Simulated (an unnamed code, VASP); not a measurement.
# P in two plane-wave programs

One calculation is typed for both programs; each brings its own data sets. How far apart do they land? Of the first pair: The structure shown is the start of the unnamed-code relaxation below; VASP solves that cell, so the two are compared at the walk's first step.

Main program and level: unnamed code; plane waves, with VASP 6.6.1 beside it; PBEsol with D3(BJ).

### 1. Set-up

The cell holds 2 atoms: 2 P. Cell: a = 3.280 Å, b = 3.280 Å, c = 29.700 Å, α = 90.0°, β = 90.0°, γ = 120.0°. Vacuum lies along c.

### 2. The unnamed code: relaxation, PBEsol with D3(BJ)

The unnamed code runs on its PAW soft_1 files.

The two programs are compared at the cell with which this relaxation starts, whose forces are those of its first step.

Input file input.yaml:

```yaml
crystal:
  lattice:
    - [3.28, 0.0, 0.0]
    - [-1.64, 2.8405633244, 0.0]
    - [0.0, 0.0, 29.7]
  atoms:
    - { symbol: P, position: [0.3333333333, 0.6666666667, 0.5208754208] }
    - { symbol: P, position: [0.6666666667, 0.3333333333, 0.4791245792] }
  periodic: [true, true, false]
kpoints:
  mp_grid: { grid: [9, 9, 1] }
hamiltonian:
  xc: pbesol
  dispersion: d3bj
  pseudopotentials: { kind: paw, paw: { folder: soft_1 }, xc_functional: pbe }
scf:
  occupations: { method: fermi_dirac, width: 0.02 }
relax:
  f_tol: 0.01
  max_steps: 100
  cell: {}
```

The run is started by

```bash
dft run input.yaml --threads 4 --pin off --max-ram 17510MiB --backend cpu --events-out ev --progress --plain --runs-dir out
```

Numbers of over 12 decimals in the logs are rounded to 6 here.

What it wrote:

```text
Engine: dft, aarch64-unknown-linux-gnu
Pseudopotentials: kind: paw
Pseudopotential: P, paw, valence charge 5, recommended cutoff 420 eV (normal), soft_1/P.paw
Functional definition: PBEsol
  exchange = pbesol_x
  correlation = pbesol_c
Crystal: 2 atoms, lattice volume = 276.716 Å³
Basis set: ecut = 420 eV, 5511 PW (Γ), exchange–correlation on 48×48×400 points (8 copies of the dense FFT grid, shifted against one another)
Bands: 9, of which v1, the nominal top of the filled ones, is band 5 counted from 1 (4 counted from 0)
Symmetry: 12 space group operations
Space group: P-3m1 (ITA 164), of the structure as read, at distance tolerance 6.5e-5 Å
k-points: 12 of 81
Non-local potential: P, projectors of the file, l = 0: 2, l = 1: 2, l = 2: 1
PAW form: soft (Blöchl's): semilocal exchange-correlation on the pseudo side does not see the compensation charge
PAW frozen core: P, regenerated for the run's functional, and the local potential with it (the file was generated under x = pbe(κ = 0.804, μ = 0.219515), c = pbe(β = 0.066725))
PAW one-centre angular grid: P, 110 points (default); XC on 64 Gauss nodes
Initial density: superposition of atomic densities (neutral atoms: chi_scale 0, normalization atom)
Initial wavefunctions: pseudopotential atomic-orbital guess
Functional: x = pbesol(κ = 0.804, μ = 0.123457), c = pbesol(β = 0.046)
SCF iter   1: F=—  HF=-1480.334019 eV  |F-HF|=—  |Δ(HF+E_count)|=         —  Δρ=1.42e-2  dr2=4.03e-1  ethr=3.10e-3  ⟨swp⟩=15.4  Hψ=1774  notcnv=0
preconditioner: auto → none  [insulator: Δε(μ)=1.920 eV  Ē_g=10.123 eV  σ=0.020 eV  W_gap=1.00  n_scr=14 (ndim 8)  ℏωp=7.1 eV  f_vac=0.788  D(μ)=0.00/eV (n_scr^D=0)  ε∞_Penn≈1.5]
SCF iter   2: F=—  HF=-1480.227943 eV  |F-HF|=—  |Δ(HF+E_count)|=   1.06e-1  Δρ=6.46e-3  dr2=7.12e-2  ethr=3.10e-3  ⟨swp⟩=2.2  Hψ=241  notcnv=0
SCF iter   3: F=—  HF=-1480.212737 eV  |F-HF|=—  |Δ(HF+E_count)|=   1.52e-2  Δρ=6.00e-4  dr2=8.78e-4  ethr=7.12e-4  ⟨swp⟩=3.5  Hψ=230  notcnv=0
SCF iter   4: F=—  HF=-1480.212216 eV  |F-HF|=—  |Δ(HF+E_count)|=   5.21e-4  Δρ=1.73e-4  dr2=8.32e-5  ethr=8.78e-6  ⟨swp⟩=3.5  Hψ=305  notcnv=0
SCF iter   5: F=—  HF=-1480.212169 eV  |F-HF|=—  |Δ(HF+E_count)|=   4.69e-5  Δρ=3.32e-5  dr2=3.11e-6  ethr=8.32e-7  ⟨swp⟩=3.2  Hψ=206  notcnv=0
SCF iter   6: F=-1480.212168 eV  HF=-1480.212168 eV  |F-HF|=3.74e-8  |Δ(HF+E_count)|=   6.36e-7  Δρ=3.90e-6  dr2=4.27e-8  ethr=1.00e-9  ⟨swp⟩=7.0  Hψ=661  notcnv=0
SCF 1 converged in 6 iterations: F = -1480.212168 eV  dr2 = 4.27e-8
  greatest PAW one-centre occupation: 0.813 electrons in one spin orbital (limit 2), on the P atom at site 1 (counted from 0), in its partial waves of l = 0
relax step   1: F+E_penalty+E_count = -1480.21216837 eV  Δ(F+E_penalty+E_count) = +0.000e0 eV  max|allowed force component| = 8.563e-2 eV/Å  Δτ_max = 0.0000 Å  P = -1.678 N/m  Ω = 276.716 Å³  fix = [c, alpha, beta]  reactions: c +0.000 N/m  (6 SCF iters, dr2 threshold 1.00e-7 eV, accepted)
[...]
relax step   2: F+E_penalty+E_count = -1480.22593631 eV  Δ(F+E_penalty+E_count) = -1.377e-2 eV  max|allowed force component| = 3.337e-1 eV/Å  Δτ_max = 0.0124 Å  P = -0.657 N/m  Ω = 269.101 Å³  energy of the carried Pulay correction = +6.141e-5 eV  fix = [c, alpha, beta]  reactions: c -0.000 N/m  (5 SCF iters, dr2 threshold 2.00e-7 eV, accepted)
[...]
relax step   3: F+E_penalty+E_count = -1480.20755398 eV  Δ(F+E_penalty+E_count) = +1.838e-2 eV  max|allowed force component| = 8.294e-1 eV/Å  Δτ_max = 0.0279 Å  P = +1.457 N/m  Ω = 261.856 Å³  energy of the carried Pulay correction = +1.215e-4 eV  fix = [c, alpha, beta]  (5 SCF iters, dr2 threshold 2.00e-7 eV, rejected (line search))
[...]
relax step   4: F+E_penalty+E_count = -1480.23051512 eV  Δ(F+E_penalty+E_count) = -4.579e-3 eV  max|allowed force component| = 1.764e-2 eV/Å  Δτ_max = 0.0077 Å  P = -0.049 N/m  Ω = 266.676 Å³  energy of the carried Pulay correction = +8.133e-5 eV  fix = [c, alpha, beta]  reactions: c -0.000 N/m  (7 SCF iters, accepted)
[...]
relax step   5: F+E_penalty+E_count = -1480.23052933 eV  Δ(F+E_penalty+E_count) = -1.421e-5 eV  max|allowed force component| = 1.048e-2 eV/Å  Δτ_max = 0.0000 Å  P = +0.014 N/m  Ω = 266.341 Å³  energy of the carried Pulay correction = +8.410e-5 eV  fix = [c, alpha, beta]  reactions: c +0.000 N/m  (4 SCF iters, dr2 threshold 1.94e-8 eV, accepted)
[...]
relax step   6: F+E_penalty+E_count = -1480.23053421 eV  Δ(F+E_penalty+E_count) = -4.876e-6 eV  max|allowed force component| = 4.522e-4 eV/Å  Δτ_max = 0.0004 Å  P = +0.000 N/m  Ω = 266.464 Å³  energy of the carried Pulay correction = +8.308e-5 eV  fix = [c, alpha, beta]  reactions: c +0.000 N/m  (4 SCF iters, dr2 threshold 6.86e-9 eV, accepted)
[...]
relax step   7: F+E_penalty+E_count = -1480.23047589 eV  Δ(F+E_penalty+E_count) = +5.832e-5 eV  max|allowed force component| = 4.646e-4 eV/Å  Δτ_max = 0.0000 Å  P = -0.002 N/m  Ω = 266.464 Å³  fix = [c, alpha, beta]  reactions: c -0.000 N/m  stress off target by 1.81e-3 N/m on what of the cell is left free  SCF on the basis re-selected at this cell (its energy is not comparable with the rows above)  (6 SCF iters)
basis re-selected at this cell: Δ(F+E_penalty+E_count) = +5.832e-5 eV, ΔP = -0.002 N/m vs the last step (what re-selecting the basis moved, of the pressure what is left beyond the Pulay correction that the steps carried, after the strain that the cell walked since its last selection, with what the two solves' SCF thresholds leave and, on support functions, any second-order correction that the steps lacked; it is no m [...]
SCF converged after 6 iterations
Free energy (F): -1480.230476 eV
Harris-Foulkes:  -1480.230476 eV  (|F-HF|=2.27e-12)
Internal energy: -1480.230476 eV  (E = F + TS)
E sigma→0 (E₀):  -1480.230476 eV
Fermi energy:    -5.203196 eV
--- Per-component energies (eV) ---
  E_band       = -114.660114
  E_kinetic    = 136.286161
  E_local      = -6603.798219  (includes V_loc(G=0)·N_el)
  E_nonlocal   = 65.627196
  E_hartree    = 3211.810484
  E_xc         = -143.489606
  E_vxc        = -120.983725  (∫ρ·V_xc dr)
  E_paw        = -1086.410007  (= ΣΔE_a)
  E_vpaw       = -15.412533  (= ΣTr[D̂ρ^β])
  E_aug_tail   = -0.000001  (compensation charges beyond the density's cutoff)
  E_ewald      = 2939.945509
  E_disp       = -0.294184  (pairwise vdW)
  E_core_change = 0.092192  (= ΣΔE_core)
  E_smearing   = -0.000000  (= −TS)
  E_closure    = 0.000000  (closes the sum)
  Σ components = -1480.230476   (vs F -1480.230476, Δ=0.00e0)
--- Forces (eV/Å), atoms counted from 1 ---
  atom   1  P     -0.00000000    -0.00000000     0.00046463
  atom   2  P      0.00000000     0.00000000    -0.00046463
  max |Σ_I F_I| component: 7.40e-17 eV/Å
--- 2D stress c σ (N/m, compression-positive) ---
       -0.001815      -0.000000       0.000000
       -0.000000      -0.001815       0.000000
        0.000000       0.000000      -0.000000
  P = ½ c Tr σ = -0.0018 N/m
--- Relaxed structure (6 steps of the walk, 5 accepted, 1 SCFs on fresh bases) ---
  F+E_penalty+E_count = -1480.23047589 eV   max|allowed force component| = 4.646e-4 eV/Å   (the final SCF, on the basis selected at the relaxed cell)
  cell:  # Å, volume = 266.4644 Å³
    - [3.218667, 0, 0]
    - [-1.609333, 2.787447, 0]
    - [0, 0, 29.7]
  atoms:
    - { symbol: P, position: [0.333333, 0.666667, 0.521020] }
    - { symbol: P, position: [0.666667, 0.333333, 0.478980] }
```

It took 3.4 s on 4 threads of Arm Neoverse V2, shared host; peak memory 0.42 GiB.

Reading the cycles: dr2 is the Hartree energy of the density residual (eV), the measure of convergence; HF is the Harris–Foulkes estimate of the energy, which meets the free energy F at convergence.

### 3. VASP: single point, PBEsol with D3(BJ), start cell, pair 1

The same cell, functional, mesh and smearing now go to VASP, with its own data sets.

Lines of VASP's logs that name or quote its potential files are left out.

Input file INCAR:

```
SYSTEM = P
PREC = Accurate
ENCUT = 400
EDIFF = 1E-06
NELM = 120
ISMEAR = -1
SIGMA = 0.02
LREAL = .FALSE.
ALGO = Normal
GGA = PS
IVDW = 12
NBANDS = 11
LORBIT = 11
LWAVE = .FALSE.
LCHARG = .FALSE.
ISIF = 2
LDIPOL = .TRUE.
IDIPOL = 3
DIPOL = 0.5 0.5 0.5
LVHAR = .TRUE.
LASPH = .TRUE.
GGA_COMPAT = .FALSE.
EFERMI = MIDGAP
NELMDL = -8
KPAR = 2
```

Input file POSCAR:

```
P
1.0
    3.2800000000      0.0000000000      0.0000000000
   -1.6400000000      2.8405630000      0.0000000000
    0.0000000000      0.0000000000     29.7000000000
P
2
Direct
    0.3333333920      0.6666667840      0.5208754209
    0.6666667253      0.3333334507      0.4791245791
```

Input file KPOINTS:

```
Automatic mesh
0
Gamma
9 9 1
0 0 0
```

The projector-augmented-wave data sets are P (PBE family, release 64).

The run is started by

```bash
mpirun -np 2 vasp_std
```

What it wrote:

```text
[banner, memory and clock lines left out]
running    2 mpi-ranks, on    1 nodes
 distrk:  each k-point on    1 cores,    2 groups
 distr:  one band on    1 cores,    1 groups

 POSCAR found type information on POSCAR P
 POSCAR found :  1 types and       2 ions
|                                                                             |
|               ----> ADVICE to this user running VASP <----                  |
|                                                                             |
|     You enforced a specific xc type in the INCAR file but a different       |
|     [... a line on the potential file left out ...]
|     I HOPE YOU KNOW WHAT YOU ARE DOING!                                     |
|                                                                             |

 LDA part: xc-table for (Slater+PW92), standard interpolation
 POSCAR, INCAR and KPOINTS ok, starting setup
 FFT: planning ... GRIDC
 FFT: planning ... GRID_SOFT
 FFT: planning ... GRID
 WAVECAR not read
 entering main loop
       N       E                     dE             d eps       ncg     rms          rms(c)
DAV:   1     0.636588018680E+02    0.63659E+02   -0.26832E+03   264   0.487E+02
DAV:   2    -0.520120907291E+01   -0.68860E+02   -0.57874E+02   428   0.912E+01
DAV:   3    -0.114342257629E+02   -0.62330E+01   -0.62218E+01   386   0.391E+01
DAV:   4    -0.115020114626E+02   -0.67786E-01   -0.67761E-01   420   0.496E+00
DAV:   5    -0.115026069922E+02   -0.59553E-03   -0.59550E-03   385   0.431E-01
DAV:   6    -0.115026124987E+02   -0.55065E-05   -0.55064E-05   394   0.417E-02
DAV:   7    -0.115026126134E+02   -0.11463E-06   -0.11469E-06   407   0.496E-03
DAV:   8    -0.115026126162E+02   -0.28065E-08   -0.27472E-08   401   0.599E-04    0.676E+00
DAV:   9    -0.114243776598E+02    0.78235E-01   -0.48178E-02   337   0.109E+00    0.393E+00
DAV:  10    -0.113904045229E+02    0.33973E-01   -0.84625E-02   349   0.148E+00    0.210E-01
DAV:  11    -0.113905282150E+02   -0.12369E-03   -0.45691E-03   322   0.458E-01    0.997E-02
DAV:  12    -0.113905228040E+02    0.54110E-05   -0.17838E-04   380   0.867E-02    0.675E-02
DAV:  13    -0.113904923791E+02    0.30425E-04   -0.15574E-04   351   0.609E-02    0.153E-02
DAV:  14    -0.113904999917E+02   -0.76126E-05   -0.65060E-06   401   0.171E-02    0.141E-02
DAV:  15    -0.113905609432E+02   -0.60952E-04   -0.28585E-05   323   0.208E-02    0.351E-02
DAV:  16    -0.113905702868E+02   -0.93436E-05   -0.37759E-06   395   0.826E-03    0.182E-02
DAV:  17    -0.113905960485E+02   -0.25762E-04   -0.23597E-06   328   0.641E-03    0.771E-03
DAV:  18    -0.113906120984E+02   -0.16050E-04   -0.88306E-07   332   0.333E-03    0.957E-03
DAV:  19    -0.113906256243E+02   -0.13526E-04   -0.37557E-07   352   0.263E-03    0.475E-03
DAV:  20    -0.113906302434E+02   -0.46192E-05   -0.57933E-08   319   0.102E-03    0.374E-03
DAV:  21    -0.113906329545E+02   -0.27111E-05   -0.83677E-08   327   0.954E-04    0.334E-04
DAV:  22    -0.113906340518E+02   -0.10973E-05   -0.11778E-08   294   0.461E-04    0.192E-04
DAV:  23    -0.113906350807E+02   -0.10289E-05   -0.16364E-08   294   0.343E-04    0.145E-04
DAV:  24    -0.113906354580E+02   -0.37737E-06   -0.30077E-09   257   0.168E-04
   1 F= -.11673596E+02 E0= -.11673596E+02  d E =-.257039E-21
```

Hardware: 2 MPI ranks of AMD EPYC 7571, shared host.

(Continued in part 2 of 2.)

[Lines on the potential files, build, host, timing and source positions are cut from VASP's logs without a mark.]

[Logs are printed without paths, hosts, clocks, repeated set-up lines and the standing remarks that a program may print on its own settings, such as how far it seeks lower states.]

[Hosts, paths, dates, database ids (printed as entryN), source tags and the programs' standing remarks are cut or masked in the printed files.]

[VASP runs that did not converge can be left out without a line of their own.]
